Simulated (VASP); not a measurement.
Input:

```
Ti
1.0
    1.38275    -2.39500     0.00000
    1.38275     2.39500     0.00000
    0.00000     0.00000     4.35003
Ti
2
Direct
  0.33333   0.66667   0.25000
  0.66667   0.33333   0.75000
```

These are r2SCAN meta-GGA, VASP's PBE PAW potentials (set 64) (plane waves; VASP) values and carry that method's errors. Numerical set-up: 500 eV cut-off, 15×15×9 Γ-centred mesh, first-order Methfessel-Paxton smearing of 0.10 eV, potentials Ti_sv.

Task: The ions, cell shape and volume at an external pressure of 30.0 GPa are relaxed. Give the cell that the relaxation ends in.

Result: 
```
Ti
1.0
    1.38104    -2.39204     0.00000
    1.38104     2.39204     0.00000
    0.00000     0.00000     4.35383
Ti
2
Cartesian
  1.38104   0.79735   1.08846
  1.38104  -0.79735   3.26537
```
Space group P6_3/mmc (194), at a tolerance of 0.03 Å.

Task: How do energy and volume change from the first to the last step?

Result: The energy (σ→0) changes by +4.3 meV/atom and the volume by -0.2 %, in 4 ionic steps. The starting cell was already compressed to nearly 30 GPa, so these small changes mostly come from restarting with a fresh plane-wave basis; they aren't the effect of compression from ambient pressure.

| step | E(σ→0) (eV) | max force (eV/Å) | pressure (GPa) | volume (Å³) |
|---|---|---|---|---|
| 1 | -25.4193 | 0.000 | 29.61 | 28.81 |
| 2 | -25.3915 | 0.000 | 30.77 | 28.66 |
| 3 | -25.4096 | 0.000 | 30.07 | 28.76 |
| 4 | -25.4108 | 0.000 | 30.01 | 28.77 |

The crystal is Ti held in the hcp structure, though the stable phase at this pressure is ω-Ti. This run relaxes it under an external pressure of 30 GPa. Symmetry was kept, so distortions that lower it aren't found.
